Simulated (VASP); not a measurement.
A convergence study with VASP on Rb (space group Im-3m): a few settings are varied, all else stays as given below, so the limit is that of these other settings.

```
CELL_PARAMETERS angstrom
     -2.83347     2.83347     2.83347
      2.83347    -2.83347     2.83347
      2.83347     2.83347    -2.83347
ATOMIC_POSITIONS crystal
  Rb 0.00000 0.00000 0.00000
```

The numbers are results of LDA (Ceperley-Alder, Perdew-Zunger), VASP's LDA PAW potentials (set 64) (plane waves; VASP), not measurements. The last row used: 300 eV cut-off, 8×8×8 Γ-centred mesh, Fermi-Dirac smearing of 0.10 eV, potentials Rb_sv.

```
setting        E (eV/atom)  pressure (GPa)  irreducible k-points
-------------  -----------  --------------  --------------------
EDIFF = 1E-01      -1.0362           -1.20                    29
EDIFF = 1E-02      -1.0363           -1.17                    29
EDIFF = 1E-03      -1.0363           -1.13                    29
EDIFF = 1E-04      -1.0363           -0.47                    29
EDIFF = 1E-05      -1.0363           -0.47                    29
EDIFF = 1E-06      -1.0363           -0.45                    29
EDIFF = 1E-07      -1.0363           -0.45                    29
EDIFF = 1E-08      -1.0363           -0.45                    29
EDIFF = 1E-10      -1.0363           -0.45                    29
EDIFF = 1E-12      -1.0363           -0.45                    29
```

The energy barely moves with the threshold, but the pressure settles only from EDIFF = 1E-06 on: with looser thresholds the run stops before the density, and with it the stress, is self-consistent.

Left out are rungs that failed or repeat a setting and relaxations that didn't move; long series are thinned to 24 rows.

The structure is a typed Rb crystal (space group no. 229). The cell was not relaxed at this level.
